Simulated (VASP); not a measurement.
# A slab model of 1T-CrO2 monolayer, part 3 of 3

Aim: model 1T-CrO2 monolayer by a slab and find how far its highest filled level lies below the vacuum.

VASP 6.6.1; PBE with D3(BJ), spin-polarised from a ferromagnetic start (one magnetic atom a cell); plane waves and PAW (O, Cr).

Still holding for the runs below: The cell holds one magnetic atom, so no antiferromagnetic order fits into it.

So far. Step 2 (Relaxing the slab): The run ended after 5 ionic steps, 0.176 eV below its first step, once forces and stress met EDIFFG = -0.02. Step 3 (Potential and states of the slab): The vacuum level lies 7.14 eV above the Fermi level at the upper face; both faces agree, as the slab has next to no dipole.

## 4. The slab in a field, field -0.1

A field across the slab, with the atoms held, gives the electronic response: the dipole changes linearly with the field, and the energy has a linear term from the slab's own dipole and a quadratic one from its polarisability.

Input file INCAR:

```
SYSTEM = CrO2
PREC = Normal
ENCUT = 520
EDIFF = 1E-06
NELM = 120
ISMEAR = -1
SIGMA = 0.05
LREAL = .FALSE.
ALGO = Fast
GGA = PE
IVDW = 12
NBANDS = 18
ISPIN = 2
MAGMOM = 0 0 3
LASPH = .TRUE.
LMAXMIX = 4
LORBIT = 11
LWAVE = .FALSE.
LCHARG = .FALSE.
KPAR = 2
IDIPOL = 3
LDIPOL = .TRUE.
DIPOL = 0.5 0.5 0.5
EFIELD = -0.1
LVHAR = .TRUE.
```

Input file POSCAR:

```
CrO2
1.0
    2.8843978481      0.0000000000      0.0000000000
   -1.4421989241      2.4979618111      0.0000000000
    0.0000000000      0.0000000000     20.1407170870
O Cr
2 1
Direct
    0.6666666667      0.3333333333      0.4523770329
    0.3333333333      0.6666666667      0.5476229671
    0.0000000000      0.0000000000      0.5000000000
```

Input file KPOINTS:

```
Automatic mesh
0
Gamma
12 12 1
0 0 0
```

Potentials, in the order of the species: O and Cr (PBE family, release 64).

Launch:

```console
$ mpirun -np 2 vasp_std
```

Output:

```text
[... set-up lines as in an earlier step ...]
 entering main loop
       N       E                     dE             d eps       ncg     rms          rms(c)
DAV:   1     0.186116865743E+03    0.18612E+03   -0.64831E+03  1368   0.769E+02
DAV:   2     0.560772137867E+01   -0.18051E+03   -0.16169E+03  1612   0.205E+02
DAV:   3    -0.308946543614E+02   -0.36502E+02   -0.34889E+02  1842   0.113E+02
DAV:   4    -0.322526981488E+02   -0.13580E+01   -0.13517E+01  1736   0.265E+01
DAV:   5    -0.322844839741E+02   -0.31786E-01   -0.31766E-01  1672   0.383E+00    0.299E+01
RMM:   6    -0.286735227738E+02    0.36110E+01   -0.31471E+01  1670   0.553E+01    0.373E+01
RMM:   7    -0.247619623334E+02    0.39116E+01   -0.70796E+00  1650   0.198E+01    0.140E+01
RMM:   8    -0.233732784922E+02    0.13887E+01   -0.62780E-01  1588   0.630E+00    0.374E+00
RMM:   9    -0.235201895116E+02   -0.14691E+00   -0.41876E-01  1703   0.431E+00    0.242E+00
RMM:  10    -0.238365816951E+02   -0.31639E+00   -0.10683E-01  1753   0.224E+00    0.144E+00
RMM:  11    -0.240351280966E+02   -0.19855E+00   -0.51990E-02  1765   0.166E+00    0.859E-01
RMM:  12    -0.242538633533E+02   -0.21874E+00   -0.80082E-02  1778   0.172E+00    0.713E-01
RMM:  13    -0.242932249143E+02   -0.39362E-01   -0.17052E-02  1773   0.104E+00    0.396E-01
RMM:  14    -0.243944521583E+02   -0.10123E+00   -0.20138E-02  1775   0.691E-01    0.302E-01
RMM:  15    -0.244727344200E+02   -0.78282E-01   -0.15568E-02  1817   0.588E-01    0.198E-01
RMM:  16    -0.245683055385E+02   -0.95571E-01   -0.11555E-02  1856   0.457E-01    0.117E-01
RMM:  17    -0.245727597757E+02   -0.44542E-02   -0.13333E-03  1906   0.223E-01    0.368E-02
RMM:  18    -0.245733268923E+02   -0.56712E-03   -0.27770E-04  1803   0.872E-02    0.290E-02
RMM:  19    -0.245737628716E+02   -0.43598E-03   -0.99471E-05  1835   0.511E-02    0.160E-02
RMM:  20    -0.245739248918E+02   -0.16202E-03   -0.36867E-05  1753   0.258E-02    0.873E-03
RMM:  21    -0.245740490881E+02   -0.12420E-03   -0.16363E-05  1680   0.207E-02    0.122E-02
RMM:  22    -0.245741292420E+02   -0.80154E-04   -0.13155E-05  1624   0.152E-02    0.481E-03
RMM:  23    -0.245741515977E+02   -0.22356E-04   -0.44746E-06  1541   0.922E-03    0.378E-03
RMM:  24    -0.245741650795E+02   -0.13482E-04   -0.12858E-06  1425   0.643E-03    0.274E-03
RMM:  25    -0.245741716715E+02   -0.65920E-05   -0.50324E-07  1323   0.434E-03    0.144E-03
RMM:  26    -0.245741783998E+02   -0.67283E-05   -0.32126E-07  1302   0.399E-03    0.164E-03
RMM:  27    -0.245741810419E+02   -0.26420E-05   -0.11590E-07  1265   0.308E-03    0.890E-04
RMM:  28    -0.245741816007E+02   -0.55884E-06   -0.41524E-08  1098   0.188E-03
   1 F= -.24888428E+02 E0= -.24881415E+02  d E =-.140266E-01  mag=     2.0000
```

Wall time 33 s (2 MPI ranks of Intel Xeon 6975P-C (Granite Rapids), shared host); peak memory 0.48 GiB.

From OUTCAR (step 4):

```text
The static configuration has the point symmetry D_3d.

 Found     19 irreducible k-points:

   NELECT =      18.0000    total number of electrons

 dipolmoment           0.000000      0.000000     -0.012196 electrons x Angstroem

 E-fermi :  -4.9397

 spin component 1
 k-point     1 :       0.0000    0.0000    0.0000
  band No.  band energies     occupation
    ...
      6      -6.9065      1.00000
      7      -6.4619      1.00000
      8      -6.4618      1.00000
      9      -6.2553      1.00000
     10      -6.2553      1.00000
     11      -4.2514      0.00000
     12      -1.3093      0.00000
     13      -1.3092      0.00000
     14       1.3088      0.00000
     15       1.8637      0.00000
    ...

 k-point     2 :       0.0833    0.0000    0.0000
  band No.  band energies     occupation
    ...
      6      -7.1813      1.00000
      7      -6.9647      1.00000
      8      -6.7327      1.00000
      9      -5.8677      1.00000
     10      -5.7808      1.00000
     11      -4.2511      0.00000
     12      -1.5340      0.00000
     13      -1.3606      0.00000
     14       1.5097      0.00000
     15       2.0492      0.00000
    ...

 k-point     3 :       0.1667    0.0000    0.0000
  band No.  band energies     occupation
    ...
      6      -8.1472      1.00000
      7      -7.4920      1.00000
      8      -6.4690      1.00000
      9      -5.6009      1.00000
     10      -5.3510      0.99973
     11      -4.3034      0.00000
     12      -2.0103      0.00000
     13      -1.4731      0.00000
     14       2.0628      0.00000
     15       2.5760      0.00000
    ...

 k-point     4 :       0.2500   -0.0000    0.0000
  band No.  band energies     occupation
    ...
      6      -8.9888      1.00000
      7      -7.8633      1.00000
      8      -6.4008      1.00000
      9      -5.4339      0.99995
     10      -5.1552      0.98676
     11      -4.4842      0.00011
     12      -2.3334      0.00000
     13      -1.5537      0.00000
     14       2.9008      0.00000
     15       3.3822      0.00000
    ...

 Edisp (eV)   -0.31425

  Total       0.06710     0.06710    -0.05771    -0.00000     0.00000    -0.00000
  in kB       0.74087     0.74087    -0.63712    -0.00000     0.00000    -0.00000
  external pressure =        0.28 kB  Pullay stress =        0.00 kB

 POSITION                                       TOTAL-FORCE (eV/Angst)
 -----------------------------------------------------------------------------------
      1.44220      0.83265      9.11120        -0.000000     -0.000000     -0.020075
     -0.00000      1.66531     11.02952         0.000000     -0.000000     -0.038972
      0.00000      0.00000     10.07036        -0.000000      0.000000      0.059047
 -----------------------------------------------------------------------------------
    total drift:                                0.000000      0.000000      0.000045

  FREE ENERGIE OF THE ION-ELECTRON SYSTEM (eV)
  ---------------------------------------------------
  free  energy   TOTEN  =       -24.8884279221 eV

  energy  without entropy=      -24.8744012835  energy(sigma->0) =      -24.88141460

 vacuum level on the upper side and lower side of the slab         3.015         1.379

 total charge
# of ion       s       p       d       tot
------------------------------------------
    1        1.581   3.413   0.000   4.994
    2        1.582   3.411   0.000   4.992
    3        0.478   0.870   4.318   5.667
--------------------------------------------------
tot          3.641   7.694   4.318  15.654

 magnetization (x)
# of ion       s       p       d       tot
------------------------------------------
    1        0.000  -0.062   0.000  -0.062
    2        0.000  -0.064   0.000  -0.064
    3        0.025   0.020   2.038   2.083
--------------------------------------------------
tot          0.026  -0.106   2.038   1.958

[... 8 parts as in an earlier step ...]

[... 9 further parts left out ...]
```

This step gave:

```
Fermi energy  : -4.940 eV
dipole moment : 0, 0, -0.01220 e·Å
```

Zero at the Fermi level. Planar average of the electrostatic potential against height:

height (Å), planar average of the electrostatic potential (eV) and a bar from the least value:
```
        0        7.1 #############################
        1        6.4 ############################
        2        6.5 ############################
        3        6.6 ############################
        4        6.7 ############################
        5        6.8 ############################
        6        6.9 ############################
        7        7.0 ############################
        8        6.6 ############################
        9       -5.9 #######
       10      -10.2 
       11       -7.6 ####
       12        6.4 ############################
       13        7.3 #############################
       14        7.4 #############################
       15        7.5 #############################
       16        7.6 ##############################
       17        7.7 ##############################
       18        7.8 ##############################
       19        7.9 ##############################
       20        7.6 ##############################
```

Force by atom:

```tsv
atom	x (eV/Å)	y (eV/Å)	z (eV/Å)	size
O1	0.0000	0.0000	-0.0201	0.0201
O2	0.0000	0.0000	-0.0390	0.0390
Cr3	0.0000	0.0000	0.0590	0.0590
```

Energy at zero smearing: -24.88141 eV.

## 5. The slab in a field, field 0.1

Changes to INCAR since step 4:

```diff
@@ -23,3 +23,3 @@
 DIPOL = 0.5 0.5 0.5
-EFIELD = -0.1
+EFIELD = 0.1
 LVHAR = .TRUE.
```

POSCAR is that of step 4.

KPOINTS is that of step 4.

Launch:

```console
$ mpirun -np 2 vasp_std
```

Output:

```text
[... set-up lines as in an earlier step ...]
 entering main loop
       N       E                     dE             d eps       ncg     rms          rms(c)
DAV:   1     0.185980754096E+03    0.18598E+03   -0.64846E+03  1368   0.769E+02
DAV:   2     0.501362908400E+01   -0.18097E+03   -0.16169E+03  1634   0.206E+02
DAV:   3    -0.309391886647E+02   -0.35953E+02   -0.34549E+02  1826   0.114E+02
DAV:   4    -0.322515734842E+02   -0.13124E+01   -0.13064E+01  1710   0.267E+01
DAV:   5    -0.322844406885E+02   -0.32867E-01   -0.32843E-01  1686   0.392E+00    0.299E+01
RMM:   6    -0.286670559392E+02    0.36174E+01   -0.31472E+01  1669   0.553E+01    0.373E+01
RMM:   7    -0.247638965809E+02    0.39032E+01   -0.70999E+00  1660   0.199E+01    0.140E+01
RMM:   8    -0.233745326480E+02    0.13894E+01   -0.62744E-01  1593   0.630E+00    0.375E+00
RMM:   9    -0.235194257183E+02   -0.14489E+00   -0.41861E-01  1695   0.432E+00    0.242E+00
RMM:  10    -0.238363253361E+02   -0.31690E+00   -0.10708E-01  1760   0.225E+00    0.145E+00
RMM:  11    -0.240348214926E+02   -0.19850E+00   -0.52072E-02  1766   0.166E+00    0.859E-01
RMM:  12    -0.242539784725E+02   -0.21916E+00   -0.80588E-02  1779   0.172E+00    0.712E-01
RMM:  13    -0.242934229768E+02   -0.39445E-01   -0.16827E-02  1773   0.103E+00    0.395E-01
RMM:  14    -0.243934283877E+02   -0.10001E+00   -0.19859E-02  1776   0.689E-01    0.299E-01
RMM:  15    -0.244722883642E+02   -0.78860E-01   -0.15931E-02  1819   0.590E-01    0.199E-01
RMM:  16    -0.245678890520E+02   -0.95601E-01   -0.11646E-02  1859   0.459E-01    0.121E-01
RMM:  17    -0.245727444927E+02   -0.48554E-02   -0.13991E-03  1907   0.225E-01    0.369E-02
RMM:  18    -0.245733279469E+02   -0.58345E-03   -0.29705E-04  1814   0.886E-02    0.286E-02
RMM:  19    -0.245737563027E+02   -0.42836E-03   -0.98080E-05  1840   0.505E-02    0.170E-02
RMM:  20    -0.245739229124E+02   -0.16661E-03   -0.35381E-05  1764   0.256E-02    0.846E-03
RMM:  21    -0.245740500710E+02   -0.12716E-03   -0.16067E-05  1681   0.206E-02    0.124E-02
RMM:  22    -0.245741274250E+02   -0.77354E-04   -0.12812E-05  1625   0.147E-02    0.424E-03
RMM:  23    -0.245741524994E+02   -0.25074E-04   -0.46958E-06  1548   0.932E-03    0.391E-03
RMM:  24    -0.245741646358E+02   -0.12136E-04   -0.13185E-06  1430   0.681E-03    0.289E-03
RMM:  25    -0.245741717771E+02   -0.71414E-05   -0.53188E-07  1337   0.447E-03    0.131E-03
RMM:  26    -0.245741782754E+02   -0.64982E-05   -0.32180E-07  1302   0.407E-03    0.161E-03
RMM:  27    -0.245741809613E+02   -0.26859E-05   -0.11352E-07  1269   0.322E-03    0.968E-04
RMM:  28    -0.245741816238E+02   -0.66244E-06   -0.44874E-08  1128   0.196E-03
   1 F= -.24888428E+02 E0= -.24881415E+02  d E =-.140266E-01  mag=     2.0000
```

Elapsed: 36 s, on 2 MPI ranks; peak memory 0.48 GiB.

Parts of OUTCAR (step 5):

```text
   NELECT =      18.0000    total number of electrons

 dipolmoment           0.000000      0.000000      0.012196 electrons x Angstroem

 E-fermi :  -4.9397

 spin component 1
 k-point     1 :       0.0000    0.0000    0.0000
  band No.  band energies     occupation
    ...
      6      -6.9065      1.00000
      7      -6.4619      1.00000
      8      -6.4618      1.00000
      9      -6.2553      1.00000
     10      -6.2553      1.00000
     11      -4.2514      0.00000
     12      -1.3093      0.00000
     13      -1.3092      0.00000
     14       1.3089      0.00000
     15       1.8639      0.00000
    ...

 k-point     2 :       0.0833    0.0000    0.0000
  band No.  band energies     occupation
    ...
      6      -7.1813      1.00000
      7      -6.9647      1.00000
      8      -6.7327      1.00000
      9      -5.8677      1.00000
     10      -5.7808      1.00000
     11      -4.2511      0.00000
     12      -1.5340      0.00000
     13      -1.3606      0.00000
     14       1.5098      0.00000
     15       2.0494      0.00000
    ...

 Edisp (eV)   -0.31425

  Total       0.06700     0.06700    -0.05776    -0.00000     0.00000     0.00000
  in kB       0.73976     0.73976    -0.63767    -0.00000     0.00000     0.00000
  external pressure =        0.28 kB  Pullay stress =        0.00 kB

 POSITION                                       TOTAL-FORCE (eV/Angst)
 -----------------------------------------------------------------------------------
      1.44220      0.83265      9.11120        -0.000000      0.000000      0.038960
     -0.00000      1.66531     11.02952         0.000000     -0.000000      0.020088
      0.00000      0.00000     10.07036        -0.000000     -0.000000     -0.059049
 -----------------------------------------------------------------------------------
    total drift:                               -0.000000     -0.000000     -0.000059

  FREE ENERGIE OF THE ION-ELECTRON SYSTEM (eV)
  ---------------------------------------------------
  free  energy   TOTEN  =       -24.8884279451 eV

  energy  without entropy=      -24.8744013036  energy(sigma->0) =      -24.88141462

 vacuum level on the upper side and lower side of the slab         1.379         3.015

 magnetization (x)
# of ion       s       p       d       tot
------------------------------------------
    1        0.000  -0.064   0.000  -0.064
    2        0.000  -0.062   0.000  -0.062
    3        0.025   0.020   2.038   2.083
--------------------------------------------------
tot          0.026  -0.106   2.038   1.958

[... 10 parts as in an earlier step ...]

[... 12 further parts left out ...]
```

This step gave:

```
dipole moment : 0, 0, 0.01220 e·Å
```

Zero at the Fermi level. Planar average of the electrostatic potential against height:

```tsv
height (Å)	planar average of the electrostatic potential (eV)
0.0	7.14
0.5	7.94
1.0	7.89
1.5	7.84
2.0	7.79
2.5	7.74
3.0	7.69
3.5	7.64
4.0	7.59
4.5	7.54
5.0	7.49
5.5	7.44
6.0	7.39
6.5	7.34
7.0	7.28
7.5	7.17
8.0	6.75
8.5	4.10
9.0	-5.87
9.5	-9.38
10.0	-10.2
10.5	-9.05
11.0	-7.66
11.5	1.44
12.0	6.31
12.5	6.93
13.0	6.98
13.5	6.94
14.0	6.90
14.5	6.85
15.0	6.80
15.5	6.75
16.0	6.70
16.5	6.65
17.0	6.60
17.5	6.55
18.0	6.50
18.5	6.45
19.0	6.40
19.5	6.35
20.0	6.66
```

Force by atom:

```tsv
atom	x (eV/Å)	y (eV/Å)	z (eV/Å)	size
O1	0.0000	0.0000	0.0390	0.0390
O2	0.0000	0.0000	0.0201	0.0201
Cr3	0.0000	0.0000	-0.0590	0.0590
```

Energy at zero smearing: -24.88141 eV.

## 6. Derived quantities

This step: slab, PBE + D3(BJ); plane waves and PAW (VASP 6.6.1).

Derived from the runs above.

Numbers from this step:

| Quantity | Value |
| --- | --- |
| polarisability per area of the slab or monolayer | 0.2437 Å |

VASP counts both for electrons: a positive EFIELD is a field along -c, and a positive dipole, in electrons times A, points along -c. Field, by row:

```tsv
EFIELD (eV/Å)	dipole along z (e Å)	energy change (eV)
-0.1	-0.0122	-6.10e-4
0	0	0
0.1	0.0122	-6.10e-4
```

The polarisability is the slope of the dipole against the field, as a volume for each unit of area.

## 7. What came out

```
work function of the clean slab                  : 7.14 eV
polarisability per area of the slab or monolayer : 0.244 Å
```

**Reading.** The work function is 7.14 eV at both faces. The atom that ends on top (O) moved inwards by 0.11 Å, counted from the mean of all atoms. The largest moment is 2.08 μB.

[Lines on the potential files, build, host, timing and source positions are cut from VASP's logs without a mark.]

[Logs are printed without paths, hosts, clocks, repeated set-up lines and the standing remarks that a program may print on its own settings, such as how far it seeks lower states.]

[Hosts, paths, dates, database ids (printed as entryN), source tags and the programs' standing remarks are cut or masked in the printed files.]

[Runs that stopped without an error message from VASP are left out.]

[In band tables of VASP the shares of atoms and orbitals are scaled to a sum of 1 inside the atoms' spheres.]
